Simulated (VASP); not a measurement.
Wanted: the native input for a VASP 6.6.1 run.

* Task: single point
* Functional: PBEsol
* Potentials or basis: VASP PAW PBE potentials, release 64 (Ba_sv, La, Co, O)
* Cutoff: 520 eV
* k mesh: 4 × 4 × 4
* Occupations: gaussian, width 0.1 eV
* Spin: no spin polarisation
* Dipole correction: no
* Further INCAR settings: LREAL = Auto; ALGO = Normal; EDIFF = 1e-06; NBANDS = 91

The structure of BaLaCo2O6 lies in POSCAR:

```
BaLaCo2O6
1.0
   -3.9007965000      3.9007965000      3.9007965000
    3.9007965000     -3.9007965000      3.9007965000
    3.9007965000      3.9007965000     -3.9007965000
Ba La Co O
2 2 4 12
Direct
    0.0000000000      0.0000000000      0.0000000000
    0.5000000000      0.5000000000      0.0000000000
    0.5000000000      0.0000000000      0.5000000000
    0.0000000000      0.5000000000      0.5000000000
    0.5000000000      0.5000000000      0.5000000000
    0.0000000000      0.0000000000      0.5000000000
    0.0000000000      0.5000000000      0.0000000000
    0.5000000000      0.0000000000      0.0000000000
    0.2500000000      0.2500000000      0.5000000000
    0.7500000000      0.7500000000      0.5000000000
    0.7500000000      0.2500000000      0.0000000000
    0.2500000000      0.7500000000      0.0000000000
    0.5000000000      0.2500000000      0.2500000000
    0.0000000000      0.7500000000      0.2500000000
    0.0000000000      0.2500000000      0.7500000000
    0.5000000000      0.7500000000      0.7500000000
    0.2500000000      0.5000000000      0.2500000000
    0.7500000000      0.0000000000      0.2500000000
    0.7500000000      0.5000000000      0.7500000000
    0.2500000000      0.0000000000      0.7500000000
```

One way to write it, as run:

INCAR

```
SYSTEM = BaLaCo2O6
ALGO = Normal ; EDIFF = 1E-6
ENCUT = 520 ; GGA = PS
ISIF = 2 ; ISMEAR = 0
LASPH = .True. ; LCHARG = .False.
LREAL = Auto ; LWAVE = .False.
NBANDS = 91 ; NELM = 100
PREC = Accurate ; SIGMA = 0.1
```

KPOINTS

```
k-points
0
Gamma
  4 4 4
  0 0 0
```

Potentials or basis: VASP PAW PBE potentials, release 64 (Ba_sv, La, Co, O).

Run with:

```console
$ cat potpaw_PBE.64/Ba_sv/POTCAR potpaw_PBE.64/La/POTCAR potpaw_PBE.64/Co/POTCAR potpaw_PBE.64/O/POTCAR > POTCAR
$ mpirun -np 1 vasp_std > vasp.out
```

Results of the run:

```json
{
 "Pressure": "-11.4 GPa",
 "Largest force": "1.114 eV/Å",
 "Band gap on the k mesh": "zero (bands 75 and 76 overlap by 0.32 eV)"
}
```

Caveat: the cell stands under tension; the PAW data sets were made with another functional, which shifts forces and pressure a little; spin-orbit coupling is left out, which moves the levels of the heavy elements; the run has no spin polarisation; semilocal functionals often make such compounds metallic where correlation or magnetic order opens a gap, which also shifts bond lengths.

Wall time 28 min on 1 thread of Intel Xeon 8259CL, on a shared host, peak memory 0.48 GiB.
